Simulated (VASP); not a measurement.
# ThTe in VASP: notebook

The runs below take ThTe through relaxation of shape and atoms at fixed volume, single point, with PBEsol.

All numbers are computed with VASP 6.6.1; they aren't measurements. Logs are shortened: lines on timing, memory, paths and dates and some standing lists are left out, and cuts for length are marked.

## 1. The cell of the first run

The structure is trigonal, space group R-3m (No. 166). Conventional cell: a = 4.204 Å, b = 4.204 Å, c = 11.621 Å, α = 90.00°, β = 90.00°, γ = 120.00°. Within 4.3 Å of Th (site symmetry -3m) lie 6 Te at 3.11 Å and 6 Th at 4.20 Å. Within 4.3 Å of Te (site symmetry -3m) lie 6 Th at 3.11 Å and 6 Te at 4.20 Å.

## 2. Relaxation of shape and atoms at fixed volume, PBEsol (29.64 Å³/atom)

The input, INCAR:

```
SYSTEM = ThTe
PREC     = Accurate       ! precision mode
ENCUT    = 500            ! plane-wave cutoff, eV
EDIFF    = 1E-7           ! SCF threshold, eV
ISMEAR   = 0              ! smearing method
SIGMA    = 0.05           ! smearing width, eV
LREAL    = .FALSE.        ! projectors in reciprocal space
LASPH    = .TRUE.         ! aspherical terms in the spheres
NELM     = 200            ! most SCF steps
ALGO     = Normal         ! electronic algorithm
ISIF     = 4              ! what is computed and relaxed
LWAVE    = .FALSE.        ! write WAVECAR
LCHARG   = .FALSE.        ! write CHGCAR
GGA      = PS             ! functional
IBRION   = 2              ! ionic algorithm
NSW      = 60             ! ionic steps
EDIFFG   = -0.01          ! ionic threshold
GGA_COMPAT= .FALSE.      
NELMIN   = 4            
LMAXMIX  = 6              ! l up to which the mixer works
```

The input, KPOINTS:

```
regular mesh
0
G
  10 10 10
  0 0 0
```

The input, POSCAR:

```
ThTe
1.0
    2.1018564012      1.2135073590      3.8737519048
   -2.1018564012      1.2135073590      3.8737519048
    0.0000000000     -2.4270147180      3.8737519048
Th Te
1 1
Direct
    0.5000000000      0.5000000000      0.5000000000
    0.0000000000      0.0000000000      0.0000000000
```

Potentials or basis: VASP PAW PBE potentials, release 64 (Th, Te).

Run with:

```
$ cat potpaw_PBE.64/Th/POTCAR potpaw_PBE.64/Te/POTCAR > POTCAR
$ mpirun -np 1 vasp_std > vasp.out
```

OUTCAR:

```text
SYSTEM = ThTe
   PREC = Accurate
   ENCUT = 500
   EDIFF = 1E-7
   ISMEAR = 0
   LREAL = .FALSE.
   LASPH = .TRUE.
   NELM = 200
   ISIF = 4
   GGA = PS
   IBRION = 2
   NSW = 60
   EDIFFG = -0.01
   NELMIN = 4

 ion  position               nearest neighbor table
   1  0.500  0.500  0.500-   2 3.11   2 3.11   2 3.11   2 3.11   2 3.11   2 3.11
   2  0.000  0.000  0.000-   1 3.11   1 3.11   1 3.11   1 3.11   1 3.11   1 3.11

  LATTYP: Found a trigonal (rhomboedric) cell.
 ALAT       =     4.5712530297
 COS(alpha) =     0.5771702302

  Lattice vectors:

 A1 = (   2.1018564012,   1.2135073590,   3.8737519048)
 A2 = (  -2.1018564012,   1.2135073590,   3.8737519048)
 A3 = (   0.0000000000,  -2.4270147180,   3.8737519048)

Analysis of symmetry for initial positions (statically):
=====================================================================
 Subroutine PRICEL returns:
 Original cell was already a primitive cell.

 Routine SETGRP: Setting up the symmetry group for a
 trigonal (rhombohedral) supercell.

 Subroutine GETGRP returns: Found 12 space group operations
 (whereof 12 operations were pure point group operations)
 out of a pool of 12 trial point group operations.

The static configuration has the point symmetry D_3d.

Analysis of symmetry for dynamics (positions and initial velocities):
=====================================================================
 Subroutine PRICEL returns:
 Original cell was already a primitive cell.

 Routine SETGRP: Setting up the symmetry group for a
 trigonal (rhombohedral) supercell.

 Subroutine GETGRP returns: Found 12 space group operations
 (whereof 12 operations were pure point group operations)
 out of a pool of 12 trial point group operations.

The dynamic configuration has the point symmetry D_3d.

 Subroutine INISYM returns: Found 12 space group operations
 (whereof 12 operations are pure point group operations),
 and found     1 'primitive' translations

----------------------------------------------------------------------------------------

                                     Primitive cell

  volume of cell :      59.2828

  direct lattice vectors                    reciprocal lattice vectors
     2.101856401  1.213507359  3.873751905     0.237884948  0.137342939  0.086049221
    -2.101856401  1.213507359  3.873751905    -0.237884948  0.137342939  0.086049221
[... 99 lines left out ...]
   EFERMI =   0.00;   METHOD = LEGACY
   ISMEAR =     0;   SIGMA  =   0.05  broadening in eV -4-tet -1-fermi 0-gaus
   EFERMI_NEDOS =   21; number of points for ismear=-14 and -15
   IALGO  =     38    algorithm
   IMIX   =      4    mixing-type and parameters
     AMIX     =   0.40;   BMIX     =  1.00
     AMIX_MAG =   1.60;   BMIX_MAG =  1.00
  volume/ion in A,a.u.               =      29.64       200.03
  Fermi-wavevector in a.u.,A,eV,Ry     =   1.100330  2.079322 16.472919  1.210725
  Thomas-Fermi vector in A             =   2.236739
   LORBIT       =      0    0 simple, 1 ext, 2 COOP (PROOUT), +10 PAW based schemes
   GGA     = PS    functional components
   LHFCALC =     F    Hartree Fock is set to
   AEXX    =    0.0000 exact exchange contribution
   IVDW    =     0    specifies the selected vdW correction
   LEPSILON=     F    determine dielectric tensor
   LRPA    =     F    only Hartree local field effects (RPA)
 conjugate gradient relaxation of ions
 non-spin polarized calculation
 Gauss-broadening in eV      SIGMA  =   0.05
  energy-cutoff  :      500.00
  volume of cell :       59.28
 maximum number of plane-waves:      1535
 NGX is ok and might be reduce to    36
   NGX = 17   NGY = 17   NGZ = 17

--------------------------------------- Ionic step        1  -------------------------------------------

 number of electron      18.0000000 magnetization

 Free energy of the ion-electron system (eV)
  ---------------------------------------------------
  ext. energy  EPLUGINS =         0.00000000
  ---------------------------------------------------
  free energy    TOTEN  =       -13.70494620 eV

  energy without entropy =      -13.70198738  energy(sigma->0) =      -13.70346679

------------------------ aborting loop because EDIFF is reached ----------------------------------------

  FORCE on cell =-STRESS in cart. coord.  units (eV):
  Direction    XX          YY          ZZ          XY          YZ          ZX
  --------------------------------------------------------------------------------------
  -------------------------------------------------------------------------------------
  Total        0.7332653      0.7332653      0.7982952     -0.0000000      0.0000000     -0.0000000
  in kB       19.8172405     19.8172405     21.5747416     -0.0000000      0.0000000     -0.0000000
  external PRESSURE =      20.4030742 kB  Pullay stress =       0.0000000 kB
[... 95 lines left out ...]
--------------------------------------- Ionic step        4  -------------------------------------------

 number of electron      18.0000001 magnetization

 Free energy of the ion-electron system (eV)
  ---------------------------------------------------
  ext. energy  EPLUGINS =         0.00000000
  ---------------------------------------------------
  free energy    TOTEN  =       -13.70540333 eV

  energy without entropy =      -13.70247633  energy(sigma->0) =      -13.70393983

 E-fermi :   8.7462     XC(G=0): -10.6138

 val. band max:        8.7434135571   @ k =   0.4000  -0.0000   0.0000
 cond. band min:       8.7521224894   @ k =   0.2000   0.1000   0.1000
 fundamental gap:      0.0087089322
 Fermi energy:         8.7461964815

 k-point     1 :       0.0000    0.0000    0.0000
  band No.  band energies     occupation
      1     -31.4490      2.00000
      2      -9.4942      2.00000
      3      -9.2265      2.00000
      4      -9.2265      2.00000
      5      -4.3728      2.00000
      6       5.6534      2.00000
      7       6.1629      2.00000
      8       6.1629      2.00000
      9       7.2455      2.00000
     10       8.5288      2.00000
     11       8.5288      2.00000
     12       9.2382      0.00000
     13       9.2382      0.00000
[... 354 lines left out ...]
  band No.  band energies     occupation
      1     -31.4235      2.00000
      2      -9.7853      2.00000
      3      -9.5666      2.00000
      4      -9.4040      2.00000
      5      -3.5304      2.00000
      6       3.9505      2.00000
      7       5.2311      2.00000
      8       5.4905      2.00000
      9       6.8733      2.00000
     10       9.8055      0.00000
     11       9.8820      0.00000
     12      10.1768      0.00000
     13      10.3695      0.00000

 [... further k-points ...]
[... 5 lines left out ...]
  --------------------------------------------------------------------------------------
  -------------------------------------------------------------------------------------
  Total        0.7117839      0.7117839      0.7365039      0.0000000     -0.0000000      0.0000000
  in kB       19.2366857     19.2366857     19.9047687      0.0000000     -0.0000000      0.0000000
  external PRESSURE =      19.4593801 kB  Pullay stress =       0.0000000 kB
[... 17 lines left out ...]
  FREE ENERGIE OF THE ION-ELECTRON SYSTEM (eV)
  ---------------------------------------------------
  free  energy   TOTEN  =       -13.7054033333 eV

  energy  without entropy=      -13.7024763288  energy(sigma->0) =      -13.70393983

 reached required accuracy - stopping structural energy minimisation
```

CONTCAR:

```text
ThTe
   1.00000000000000
     2.0909233978027695    1.2071951865348372    3.9143678996682185
    -2.0909233978027695    1.2071951865348372    3.9143678996682185
     0.0000000000000001   -2.4143903730696743    3.9143678996682185
  Th              Te
     1     1
Direct
     0.5000000000000000    0.5000000000000000    0.5000000000000000
     0.0000000000000000    0.0000000000000000    1.0000000000000000

  0.00000000E+00  0.00000000E+00  0.00000000E+00
  0.00000000E+00  0.00000000E+00  0.00000000E+00
```

It took 7.2 min on 1 thread of Intel Xeon 8259CL, shared host; peak memory 0.31 GiB.

What came out:

```yaml
Free_energy: -13.7054 eV
Energy_gained_by_relaxing: 0.2 meV/atom
Ionic_steps: 4
Pressure_after_relaxing: 1.9 GPa
Band_gap_on_the_k_mesh: zero (bands 9 and 10 overlap by 0.98 eV)
```

Step by step:
| step | energy change (eV) | largest force (eV/Å) | pressure (GPa) | volume (Å³) |
| --- | --- | --- | --- | --- |
| 1 | 0.0000 | 0.0000 | 2.04 | 59.28 |
| 2 | -0.0001 | 0.0000 | 2.03 | 59.28 |
| 3 | -0.0002 | 0.0000 | 2.00 | 59.28 |
| 4 | -0.0005 | 0.0000 | 1.95 | 59.28 |

Final structure:
```cif
data_structure
_symmetry_space_group_name_H-M 'P 1'
_symmetry_Int_Tables_number 1
_cell_length_a 4.5991
_cell_length_b 4.5991
_cell_length_c 4.5991
_cell_angle_alpha 54.083
_cell_angle_beta 54.083
_cell_angle_gamma 54.083
_cell_volume 59.28
loop_
_atom_site_label
_atom_site_type_symbol
_atom_site_fract_x
_atom_site_fract_y
_atom_site_fract_z
_atom_site_occupancy
Th1 Th 0.50000 0.50000 0.50000 1
Te1 Te 0.00000 0.00000 0.00000 1
```

Levels at points of the mesh, in eV from the Fermi level:
```tsv
k point	band 7	band 8	band 9	band 10	band 11	band 12
(0.00, 0.00, 0.00)	-2.58	-2.58	-1.50	-0.22	-0.22	0.49
(0.50, 0.00, 0.00)	-5.10	-4.34	0.41	0.90	0.97	1.24
(0.50, 0.50, 0.00)	-3.06	-2.81	-2.49	1.29	1.37	1.51
(0.50, 0.50, 0.50)	-3.99	-3.99	0.29	1.18	1.18	1.61
```

Caveat: the PAW data sets were made with another functional, which shifts forces and pressure a little; spin-orbit coupling is left out, which moves the levels of the heavy elements.

## 3. Relaxation of shape and atoms at fixed volume, PBEsol (29.91 Å³/atom)

This run uses another cell than the first one, of 29.91 Å³/atom.

The input, INCAR:

```
SYSTEM = ThTe
ALGO = Normal
EDIFF = 1E-7
EDIFFG = -0.01
ENCUT = 500
GGA = PS
GGA_COMPAT = .FALSE.
IBRION = 2
ISIF = 4
ISMEAR = 0
LASPH = .TRUE.
LCHARG = .FALSE.
LMAXMIX = 6
LREAL = .FALSE.
LWAVE = .FALSE.
NELM = 200
NELMIN = 4
NSW = 60
PREC = Accurate
SIGMA = 0.05
```

The input, KPOINTS:

```
k-points
0
G
  10 10 10
  0 0 0
```

The input, POSCAR:

```
ThTe
1.0
    2.0678039737      1.1938471808      4.0380267846
   -2.0678039737      1.1938471808      4.0380267846
    0.0000000000     -2.3876943617      4.0380267846
Th Te
1 1
Direct
    0.5000000000      0.5000000000      0.5000000000
    0.0000000000      0.0000000000      0.0000000000
```

Potentials or basis: VASP PAW PBE potentials, release 64 (Th, Te).

Run with:

```
$ cat potpaw_PBE.64/Th/POTCAR potpaw_PBE.64/Te/POTCAR > POTCAR
$ mpirun -np 1 vasp_std > vasp.out
```

Wall time 3 min (1 thread of Intel Xeon 8259CL, shared host); peak memory 0.3 GiB.

Results (log left out):

```
Free energy             : -13.7105 eV
Pressure after relaxing : 0.8 GPa
Band gap on the k mesh  : zero (bands 9 and 10 overlap by 0.94 eV)
```

Final structure:
```
Th Te
1.0
     2.06780    1.19385    4.03803
    -2.06780    1.19385    4.03803
     0.00000   -2.38769    4.03803
Th Te
1 1
Direct
  0.50000 0.50000 0.50000
  0.00000 0.00000 0.00000
```

Levels at points of the mesh, in eV from the Fermi level:
| k point | band 5 | band 6 | band 7 | band 8 | band 9 | band 10 | band 11 | band 12 | band 13 |
| --- | --- | --- | --- | --- | --- | --- | --- | --- | --- |
| (0.00, 0.00, 0.00) | -13.05 | -3.11 | -2.42 | -2.42 | -1.70 | -0.09 | -0.09 | 0.66 | 0.66 |
| (0.50, 0.00, 0.00) | -11.28 | -6.27 | -5.13 | -4.15 | 0.43 | 0.55 | 0.99 | 1.28 | 1.76 |
| (0.50, 0.50, 0.00) | -12.45 | -3.95 | -3.03 | -2.70 | -2.43 | 1.26 | 1.37 | 1.47 | 1.50 |
| (0.50, 0.50, 0.50) | -11.36 | -6.27 | -3.69 | -3.69 | 0.30 | 1.23 | 1.23 | 1.43 | 1.58 |

Caveat: the relaxation stopped at its first step, so nothing moved; the PAW data sets were made with another functional, which shifts forces and pressure a little; spin-orbit coupling is left out, which moves the levels of the heavy elements.

## 4. Single point, PBEsol

This run uses another cell than the first one, of 30.25 Å³/atom.

The input, INCAR:

```
SYSTEM = ThTe
PREC = Accurate
ENCUT = 500
EDIFF = 1E-6
ISMEAR = 0
SIGMA = 0.05
LREAL = .False.
LASPH = .True.
NELM = 200
ALGO = Normal
ISIF = 2
LWAVE = .False.
LCHARG = .True.
GGA = PS
LELF = .True.
LVHAR = .True.
NBANDS = 16
GGA_COMPAT = .False.
LMAXMIX = 6
```

The input, KPOINTS:

```
Automatic mesh
0
Gamma
  10 10 10
  0 0 0
```

The input, POSCAR:

```
ThTe
1.0
    2.1221670993      1.2322872746      3.8999266981
   -2.1099500295      1.2111266890      3.8999266981
   -0.0122170698     -2.4434139636      3.8999266981
Th Te
1 1
Direct
    0.5000000000      0.5000000000      0.5000000000
    0.0000000000      0.0000000000      0.0000000000
```

Potentials or basis: VASP PAW PBE potentials, release 64 (Th, Te).

Run with:

```
$ cat potpaw_PBE.64/Th/POTCAR potpaw_PBE.64/Te/POTCAR > POTCAR
$ mpirun -np 1 vasp_std > vasp.out
```

OUTCAR:

```text
SYSTEM = ThTe
   PREC = Accurate
   ENCUT = 500
   EDIFF = 1E-6
   ISMEAR = 0
   LREAL = .False.
   LASPH = .True.
   NELM = 200
   ISIF = 2
   GGA = PS

 ion  position               nearest neighbor table
   1  0.500  0.500  0.500-   2 3.12   2 3.12   2 3.13   2 3.13   2 3.13   2 3.13
   2  0.000  0.000  0.000-   1 3.12   1 3.12   1 3.13   1 3.13   1 3.13   1 3.13

  LATTYP: Found a triclinic cell.
 ALAT       =     7.5225489741
 B/A-ratio  =     0.5601565136
 C/A-ratio  =     0.6125278802
 COS(alpha) =     0.0026629281
 COS(beta)  =     0.3541589361
 COS(gamma) =     0.8394192116

  Lattice vectors:

 A1 = (   4.2076829892,  -4.8656673416,  -3.8999266981)
 A2 = (   2.0977329597,  -3.6545406526,   0.0000000000)
 A3 = (  -2.1221670993,  -1.2322872746,  -3.8999266981)

Analysis of symmetry for initial positions (statically):
=====================================================================
 Subroutine PRICEL returns:
 Original cell was already a primitive cell.

 Routine SETGRP: Setting up the symmetry group for a
 triclinic supercell.

[... 161 lines left out ...]
  ext. energy  EPLUGINS =         0.00000000
  ---------------------------------------------------
  free energy    TOTEN  =       -13.71242598 eV

  energy without entropy =      -13.70941499  energy(sigma->0) =      -13.71092048

 E-fermi :   8.5540     XC(G=0): -10.5218

 val. band max:        8.5513959432   @ k =   0.0000  -0.2000   0.3000
 cond. band min:       8.5553130655   @ k =  -0.2000   0.2000   0.5000
 fundamental gap:      0.0039171224
 Fermi energy:         8.5539975829

 k-point     1 :       0.0000    0.0000    0.0000
  band No.  band energies     occupation
      1     -31.7163      2.00000
      2      -9.7246      2.00000
      3      -9.5073      2.00000
      4      -9.4969      2.00000
      5      -4.5173      2.00000
      6       5.4720      2.00000
[... 433 lines left out ...]
      3      -9.7602      2.00000
      4      -9.6488      2.00000
      5      -3.1877      2.00000
      6       2.8172      2.00000
[... 8 lines left out ...]
     15      10.5233      0.00000
     16      10.7317      0.00000

 [... further k-points ...]
[... 5 lines left out ...]
  --------------------------------------------------------------------------------------
  -------------------------------------------------------------------------------------
  Total        0.0515491      0.0603194      0.0669451     -0.1244233     -0.0025874      0.1816469
  in kB        1.3653377      1.5976294      1.7731176     -3.2954967     -0.0685304      4.8111285
  external PRESSURE =       1.5786949 kB  Pullay stress =       0.0000000 kB

 VOLUME and BASIS-vectors are now :
 -----------------------------------------------------------------------------
  energy-cutoff  :      500.00
  volume of cell :       60.49
      direct lattice vectors                 reciprocal lattice vectors
     2.122167099  1.232287275  3.899926698     0.235612141  0.135243085  0.085471692
    -2.109950030  1.211126689  3.899926698    -0.236976386  0.137606028  0.085471692
    -0.012217070 -2.443413964  3.899926698     0.001364246 -0.272849113  0.085471692

 POSITION                                       TOTAL-FORCE (eV/Angst)
 -----------------------------------------------------------------------------------
     -0.00000      0.00000      5.84989         0.000000      0.000000      0.000000
      0.00000      0.00000      0.00000        -0.000000      0.000000      0.000000
 -----------------------------------------------------------------------------------
    total drift:                                0.000000     -0.000000      0.000000

  FREE ENERGIE OF THE ION-ELECTRON SYSTEM (eV)
  ---------------------------------------------------
  free  energy   TOTEN  =       -13.7124259811 eV

  energy  without entropy=      -13.7094149868  energy(sigma->0) =      -13.71092048
```

stdout:

```text
POSCAR found type information on POSCAR ThTe
 POSCAR found :  2 types and       2 ions
 scaLAPACK will be used
 -----------------------------------------------------------------------------
|                                                                             |
|                                                                             |
|     You enforced a specific xc type in the INCAR file but a different       |
|     I HOPE YOU KNOW WHAT YOU ARE DOING!                                     |
|                                                                             |
 -----------------------------------------------------------------------------

 LDA part: xc-table for (Slater+PW92), standard interpolation
 POSCAR, INCAR and KPOINTS ok, starting setup
 FFT: planning ... GRIDC
 FFT: planning ... GRID_SOFT
 FFT: planning ... GRID
 WAVECAR not read
 entering main loop
```

Run time: 13 min. Hardware: 1 thread of Intel Xeon 8259CL, shared host; peak memory 0.69 GiB.

What came out:

* Free energy: -13.7124 eV
* Pressure: 0.2 GPa
* Band gap on the k mesh: zero (bands 9 and 10 overlap by 0.98 eV)

Levels at points of the mesh, in eV from the Fermi level:
```
           k point  band 7  band 8  band 9  band 10  band 11  band 12
(0.00, 0.00, 0.00)   -2.66   -2.62   -1.39    -0.31    -0.20     0.40
(0.50, 0.00, 0.00)   -5.00   -4.32    0.39     0.93     0.98     1.18
(0.00, 0.50, 0.00)   -5.02   -4.39    0.40     0.94     1.03     1.17
(0.50, 0.50, 0.00)   -3.11   -2.86   -2.44     1.25     1.31     1.47
(0.00, 0.00, 0.50)   -5.01   -4.35    0.39     0.93     1.01     1.18
(0.50, 0.00, 0.50)   -3.10   -2.89   -2.44     1.25     1.31     1.45
(0.00, 0.50, 0.50)   -3.11   -2.84   -2.44     1.26     1.32     1.48
(0.50, 0.50, 0.50)   -4.07   -4.02    0.28     1.11     1.14     1.55
```

Caveat: the PAW data sets were made with another functional, which shifts forces and pressure a little; spin-orbit coupling is left out, which moves the levels of the heavy elements.

## 5. The runs side by side

```tsv
task	cell	gap on the mesh (eV)	pressure (GPa)
relaxation of shape and atoms at fixed volume	relaxed from a = 4.571 Å, angles 54.7°, 2 atoms	none	1.9
relaxation of shape and atoms at fixed volume	relaxed from a = 4.691 Å, angles 52.3°, 2 atoms	none	0.8
single point	a = 4.608, b = 4.597, c = 4.602 Å, angles 54.5, 55.0, 54.7°, 2 atoms	none	0.2
```

Alike in all rows: level PBEsol; potentials or basis VASP PAW PBE potentials, release 64 (Th, Te); no spin polarisation; k mesh 10 × 10 × 10; cutoff (eV) 500; smearing gaussian 0.05 eV.

Caveats: the PAW data sets were made with another functional, which shifts forces and pressure a little; spin-orbit coupling is left out, which moves the levels of the heavy elements; the relaxation stopped at its first step, so nothing moved (at least some runs).

Absolute energies hang on the potentials; compare differences alone.
